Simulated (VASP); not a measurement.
Method: PBEsol GGA, VASP's PBE PAW potentials (set 64) (plane waves; VASP).

A VASP calculation is set up with these files.

### KPOINTS
```
Automatic mesh
0
Gamma
8 8 4
0 0 0
```

**POSCAR**
```
SnS2
1
    1.8251608718    -3.1612716382    -0.0000000000
    1.8251608718     3.1612716382     0.0000000000
   -0.0000000000     0.0000000000     6.0472706470
Sn S
1 2
Direct
  0.0000000000   0.0000000000   0.0000000000
  0.3333330000   0.6666670000   0.2436858670
  0.6666670000   0.3333330000   0.7563141330
```

### INCAR
```
# general
SYSTEM =SnS2
PREC   =Accurate
ENCUT  =520
LREAL  =.FALSE.
LASPH  =.TRUE.

# electronic loop
EDIFF  =1E-6
NELM   =100
ALGO   =Normal
LMAXMIX=4

# smearing
ISMEAR =0
SIGMA  =0.05

# functional
GGA    =PS

# ions
IBRION =2
NSW    =60
ISIF   =3
EDIFFG =-0.01

# output
LWAVE  =.FALSE.
LCHARG =.FALSE.
```

POTCAR, in this order: Sn_d S (PBE.64 set). Program: vasp_std.

### Question
What will the output report for the number of irreducible k-points (NKPTS), largest plane-wave count, number of space-group operations, FFT grid (NGX, NGY, NGZ)?

### Answer

| Quantity | Value |
|---|---|
| number of irreducible k-points (NKPTS) | 35 |
| largest plane-wave count | 1906 |
| number of space-group operations | 12 |
| FFT grid (NGX, NGY, NGZ) | 28 × 28 × 48 |

The compound is SnS2 in the 1T layered structure. It was relaxed first. The start is the result of an earlier pass.
